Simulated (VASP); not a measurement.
Calculation: PBE GGA, VASP's PBE PAW potentials (set 64) (plane waves; VASP 6.6.1).

VASP ran on this input.

### KPOINTS
```
Automatic mesh
0
G
  6 6 6
0 0 0
```

**INCAR**
```
! general
SYSTEM  = CdS
PREC    = Accurate
ENCUT   = 520
LREAL   = .False.
LASPH   = .True.

! electronic loop
EDIFF   = 1E-6
NELM    = 100
ALGO    = Normal
LMAXMIX = 4

! smearing
ISMEAR  = 0
SIGMA   = 0.05

! functional
GGA     = PE

! output
LWAVE   = .True.
LCHARG  = .False.
```

**POSCAR**
```
CdS
1
    0.0000000000     2.8765014497     2.8765014497
    2.8765014497     0.0000000000     2.8765014497
    2.8765014497     2.8765014497     0.0000000000
Cd S
1 1
Direct
  0.0000000000   0.0000000000   0.0000000000
  0.2500000000   0.2500000000   0.2500000000
```

POTCAR, in this order: Cd S (PBE.64 set). Program: vasp_std.

Q: What will the output report for the number of irreducible k-points (NKPTS), largest plane-wave count, number of space-group operations, FFT grid (NGX, NGY, NGZ)?

A: 
number of irreducible k-points (NKPTS): 16
largest plane-wave count: 1303
number of space-group operations: 24
FFT grid (NGX, NGY, NGZ): 30 × 30 × 30

The compound is CdS in the zinc blende structure, a metastable form; wurtzite is the usual one. The cell is not at its PBE equilibrium: it is compressed, with a calculated pressure of about 6.3 GPa.
